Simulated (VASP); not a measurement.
Computed with PBE GGA, VASP's PBE PAW potentials (set 64) (plane waves; VASP 6.6.1).

Input for VASP

**INCAR**
```
SYSTEM = LiCl(100) slab
PREC = Normal
ENCUT = 450
EDIFF = 1E-6
NELM = 100
ALGO = Normal
LREAL = .FALSE.
LASPH = .TRUE.
ISMEAR = 0
SIGMA = 0.05
GGA = PE
LWAVE = .FALSE.
LCHARG = .FALSE.
NELMIN = 4
LDIPOL = .TRUE.
IDIPOL = 3
DIPOL = 0.5 0.5 0.5
LVHAR = .TRUE.
LORBIT = 11
```

**POSCAR**
```
LiCl(100) slab
1.0
  3.6363167416   0.0000000000   0.0000000000
  0.0000000000   3.6363167416   0.0000000000
  0.0000000000   0.0000000000  30.4349629018
Li Cl
6 6
Direct
  0.0000000000   0.5000000000   0.2930651094
  0.5000000000   0.0000000000   0.3705566999
  0.0000000000   0.5000000000   0.4582632856
  0.5000000000   1.0000000000   0.5417367144
  0.0000000000   0.5000000000   0.6294433001
  0.5000000000   0.0000000000   0.7069348906
  0.0000000000   0.5000000000   0.3730298997
  0.5000000000   0.0000000000   0.2866173996
  0.0000000000   0.5000000000   0.5426059218
  0.5000000000   0.0000000000   0.4573940782
  0.0000000000   0.5000000000   0.7133826004
  0.5000000000   0.0000000000   0.6269701003
```

File KPOINTS:
```
Automatic mesh
0
Gamma
6 6 1
0 0 0
```

POTCAR, in this order: Li_sv Cl (PBE.64 set). Program: vasp_std. Read from the step before: WAVECAR.

**Question.** What does the run give for the energy per atom (σ→0)?

**Answer.** 
The energy per atom (σ→0) is -3.680 eV/atom.

OSZICAR:
```
       N       E                     dE             d eps       ncg     rms          rms(c)
DAV:   1    -0.441648775915E+02   -0.44165E+02   -0.27352E-05   937   0.467E-02    0.952E-03
DAV:   2    -0.441648770827E+02    0.50881E-06   -0.11716E-05  1011   0.141E-02    0.282E-03
DAV:   3    -0.441648761059E+02    0.97683E-06   -0.12769E-06   739   0.804E-03    0.160E-03
DAV:   4    -0.441648753927E+02    0.71320E-06   -0.14115E-06   722   0.923E-03
   1 F= -.44164875E+02 E0= -.44164875E+02  d E =-.122042E-22
```

The cell is a thin slab with vacuum, built from LiCl (rock salt): (100) face.
